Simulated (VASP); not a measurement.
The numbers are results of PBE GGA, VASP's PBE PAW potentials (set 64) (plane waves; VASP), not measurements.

A VASP calculation is set up with these files.

File POSCAR:
```
C31Si32
1.0
  8.7583314355   0.0000000000   0.0000000000
  0.0000000000   8.7583314355   0.0000000000
  0.0000000000   0.0000000000   8.7583314355
Si C
32 31
direct
  0.5000000000   0.0000000000   0.0000000000
  0.7500000000   0.2500000000   0.0000000000
  0.7500000000   0.0000000000   0.2500000000
  0.0000000000   0.0000000000   0.0000000000
  0.2500000000   0.2500000000   0.0000000000
  0.5000000000   0.5000000000   0.0000000000
  0.7500000000   0.7500000000   0.0000000000
  0.2500000000   0.0000000000   0.2500000000
  0.5023210000   0.2556390000   0.2515680000
  0.7444760000   0.4958670000   0.2516670000
  0.5000000000   0.0000000000   0.5000000000
  0.7556730000   0.2454140000   0.5034030000
  0.7500000000   0.0000000000   0.7500000000
  0.0000000000   0.5000000000   0.0000000000
  0.2500000000   0.7500000000   0.0000000000
  0.0000000000   0.2500000000   0.2500000000
  0.2500000000   0.5000000000   0.2500000000
  0.5000000000   0.7500000000   0.2500000000
  0.0000000000   0.0000000000   0.5000000000
  0.2500000000   0.2500000000   0.5000000000
  0.5040660000   0.4943880000   0.4956950000
  0.7500000000   0.7500000000   0.5000000000
  0.2500000000   0.0000000000   0.7500000000
  0.5000000000   0.2500000000   0.7500000000
  0.7500000000   0.5000000000   0.7500000000
  0.0000000000   0.7500000000   0.2500000000
  0.0000000000   0.5000000000   0.5000000000
  0.2500000000   0.7500000000   0.5000000000
  0.0000000000   0.2500000000   0.7500000000
  0.2500000000   0.5000000000   0.7500000000
  0.5000000000   0.7500000000   0.7500000000
  0.0000000000   0.7500000000   0.7500000000
  0.6205560000   0.1262700000   0.1226650000
  0.8799640000   0.3789240000   0.1284400000
  0.8802160000   0.1281620000   0.3760380000
  0.1250000000   0.1250000000   0.1250000000
  0.3781330000   0.3755590000   0.1210810000
  0.6274840000   0.6194480000   0.1251510000
  0.8750000000   0.8750000000   0.1250000000
  0.3789040000   0.1262100000   0.3744880000
  0.8693200000   0.6200950000   0.3757830000
  0.6277110000   0.1307020000   0.6195450000
  0.8701240000   0.3725020000   0.6202490000
  0.8750000000   0.1250000000   0.8750000000
  0.1250000000   0.6250000000   0.1250000000
  0.3750000000   0.8750000000   0.1250000000
  0.1250000000   0.3750000000   0.3750000000
  0.3745340000   0.6255020000   0.3758780000
  0.6250000000   0.8750000000   0.3750000000
  0.1250000000   0.1250000000   0.6250000000
  0.3695250000   0.3705440000   0.6220800000
  0.6226020000   0.6254570000   0.6205750000
  0.8750000000   0.8750000000   0.6250000000
  0.3750000000   0.1250000000   0.8750000000
  0.6250000000   0.3750000000   0.8750000000
  0.8750000000   0.6250000000   0.8750000000
  0.1250000000   0.8750000000   0.3750000000
  0.1250000000   0.6250000000   0.6250000000
  0.3750000000   0.8750000000   0.6250000000
  0.1250000000   0.3750000000   0.8750000000
  0.3750000000   0.6250000000   0.8750000000
  0.6250000000   0.8750000000   0.8750000000
  0.1250000000   0.8750000000   0.8750000000
```

KPOINTS:
```
Regular mesh
0
gamma
1 1 1
0 0 0
```

INCAR:
```
ALGO = Fast
EDIFF = 1E-5
EDIFFG = -0.03
ENCUT = 400
GGA = PE
IBRION = 2
ISIF = 2
ISMEAR = 0
ISYM = 0
LASPH = .TRUE.
LCHARG = .FALSE.
LREAL = Auto
LWAVE = .FALSE.
NELECT = 254.0
NELM = 100
NELMIN = 4
NSW = 60
PREC = Normal
SIGMA = 0.05
SYSTEM = C31Si32
```

POTCAR, in this order: Si C (PBE.64 set). Program: vasp_gam.

The cell is charged, with a uniform compensating background. The supercell is sampled at Γ alone, which is coarse: total energies, pressure and levels can be off, energies of defects by several tenths of an eV.

Q: What does the run give for the energy per atom (σ→0)?

A: 
* **energy per atom (σ→0)**: -7.100 eV/atom

### OSZICAR
```
...
RMM:   4    -0.447296168825E+03   -0.33731E-06   -0.63475E-06   191   0.575E-03
  13 F= -.44729617E+03 E0= -.44729598E+03  d E =-.124591E-02
       N       E                     dE             d eps       ncg     rms          rms(c)
DAV:   1    -0.447296752026E+03   -0.58354E-03   -0.77244E-02   332   0.744E-01    0.692E-02
RMM:   2    -0.447296797586E+03   -0.45559E-04   -0.13249E-03   318   0.908E-02    0.324E-02
RMM:   3    -0.447296797090E+03    0.49521E-06   -0.27777E-04   323   0.370E-02    0.173E-02
RMM:   4    -0.447296800282E+03   -0.31914E-05   -0.59574E-05   265   0.157E-02
  14 F= -.44729680E+03 E0= -.44729660E+03  d E =-.631457E-03
```

The cell is a supercell with a defect, built from SiC (zinc blende): vac_C, charge -2. The run is not spin-polarised, so no state with unpaired spins was tried.
